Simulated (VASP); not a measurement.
OSZICAR of a VASP run on TlBr (CsCl type):

**OSZICAR**
```
       N       E                     dE             d eps       ncg     rms          rms(c)
DAV:   1     0.119550375997E+03    0.11955E+03   -0.66556E+03  2996   0.329E+02
DAV:   2    -0.943995117896E+00   -0.12049E+03   -0.11350E+03  3562   0.128E+02
DAV:   3    -0.581930597466E+01   -0.48753E+01   -0.48354E+01  3620   0.223E+01
DAV:   4    -0.584533628894E+01   -0.26030E-01   -0.26025E-01  3462   0.177E+00
DAV:   5    -0.584566764040E+01   -0.33135E-03   -0.33134E-03  3520   0.190E-01    0.258E+00
DAV:   6    -0.557505778409E+01    0.27061E+00   -0.22030E-01  3412   0.124E+00    0.151E+00
DAV:   7    -0.554542207400E+01    0.29636E-01   -0.75346E-02  3532   0.609E-01    0.809E-01
DAV:   8    -0.554545726763E+01   -0.35194E-04   -0.98198E-03  3390   0.300E-01    0.149E-01
DAV:   9    -0.554523305069E+01    0.22422E-03   -0.89635E-04  3492   0.773E-02    0.630E-02
DAV:  10    -0.554532314062E+01   -0.90090E-04   -0.13356E-04  3350   0.282E-02    0.100E-02
DAV:  11    -0.554532818493E+01   -0.50443E-05   -0.10014E-05  3682   0.986E-03    0.461E-03
DAV:  12    -0.554532815340E+01    0.31534E-07   -0.12197E-06  3442   0.241E-03    0.106E-03
DAV:  13    -0.554532817857E+01   -0.25172E-07   -0.16098E-07  3518   0.939E-04
   1 F= -.55453282E+01 E0= -.55453282E+01  d E =-.430847E-20
 imaginary and real dielectric function
```

Q: Which electronic solver shows in the log?

A: It is blocked Davidson (ALGO = Normal, or the opening steps of other solvers). The INCAR had ALGO = Normal.

Q: Can the final energy be trusted as converged?

A: The calculation finished and met its thresholds. It stopped with EDIFF = 1E-7, NELM = 100 (PBE GGA, plane waves, VASP's PBE PAW potentials (set 64)). The dielectric response may not be converged in the k-mesh; for small gaps it tends to come out too large.

The compound is TlBr in the CsCl type structure. It was relaxed first.
